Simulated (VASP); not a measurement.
Level of theory: PBE GGA with D3 dispersion (Becke-Johnson damping), VASP's PBE PAW potentials (set 64) (plane waves; VASP).

VASP ran on this input.

### INCAR
```
! general
SYSTEM = BN bilayer
PREC   = Normal
ENCUT  = 500
LREAL  = .FALSE.
LASPH  = .TRUE.

! electronic loop
EDIFF  = 1E-6
NELM   = 100
NELMIN = 4
ALGO   = Normal

! smearing
ISMEAR = 0
SIGMA  = 0.05

! functional
GGA    = PE
IVDW   = 12

! output
LWAVE  = .FALSE.
LCHARG = .FALSE.
LORBIT = 11
LVHAR  = .TRUE.
```

### KPOINTS
```
Automatic mesh
0
Gamma
12 12 1
0 0 0
```

### POSCAR
```
BN bilayer
1.0
  2.5080555192   0.0000000000   0.0000000000
 -1.2540277595   2.1720401860   0.0000000000
  0.0000000000   0.0000000000  19.1208059846
B N
2 2
Cart
  1.2540290137   0.7240126713   7.9141725888
 -0.0000012540   1.4480275147  11.2066333958
 -0.0000012540   1.4480275147   7.9118265672
  1.2540290137   0.7240126713  11.2089794174
```

POTCAR, in this order: B N (PBE.64 set). Program: vasp_std. Read from the step before: WAVECAR.

Output of the run:

OSZICAR:
```
       N       E                     dE             d eps       ncg     rms          rms(c)
DAV:   1    -0.351756327325E+02   -0.35176E+02   -0.31027E-04   508   0.274E-01    0.439E-03
DAV:   2    -0.351756306594E+02    0.20730E-05   -0.44520E-06   568   0.194E-02    0.192E-03
DAV:   3    -0.351756296676E+02    0.99185E-06   -0.14439E-06   448   0.107E-02    0.935E-04
DAV:   4    -0.351756294238E+02    0.24376E-06   -0.23662E-07   400   0.406E-03
   1 F= -.35602716E+02 E0= -.35602716E+02  d E =-.484770E-12
```

### OUTCAR
```
------------------------ aborting loop because EDIFF is reached ----------------------------------------
 Edisp (eV)   -0.42709
  FORCE on cell =-STRESS in cart. coord.  units (eV):
  Direction    XX          YY          ZZ          XY          YZ          ZX
  --------------------------------------------------------------------------------------
  Total       0.00411     0.00411     0.00683     0.00000     0.00000    -0.00000
  in kB       0.06318     0.06318     0.10512     0.00000     0.00000    -0.00000
  external pressure =        0.08 kB  Pullay stress =        0.00 kB
  volume of cell :      104.16
      direct lattice vectors                 reciprocal lattice vectors
     2.508055519  0.000000000  0.000000000     0.398715257  0.230198319  0.000000000
    -1.254027760  2.172040186  0.000000000     0.000000000  0.460396638  0.000000000
     0.000000000  0.000000000 19.120805985     0.000000000  0.000000000  0.052299051
  FREE ENERGIE OF THE ION-ELECTRON SYSTEM (eV)
  ---------------------------------------------------
  free  energy   TOTEN  =       -35.6027158045 eV

  energy  without entropy=      -35.6027158045  energy(sigma->0) =      -35.60271580

 total charge

# of ion       s       p       d       tot
------------------------------------------
    1        0.743   1.420   0.000   2.162
    2        0.743   1.420   0.000   2.162
    3        1.226   2.792   0.000   4.018
    4        1.226   2.792   0.000   4.018
--------------------------------------------------
tot          3.937   8.423   0.000  12.360
```
(Selected blocks of OUTCAR.)

The cell is a sheet with vacuum, built from BN (hex).
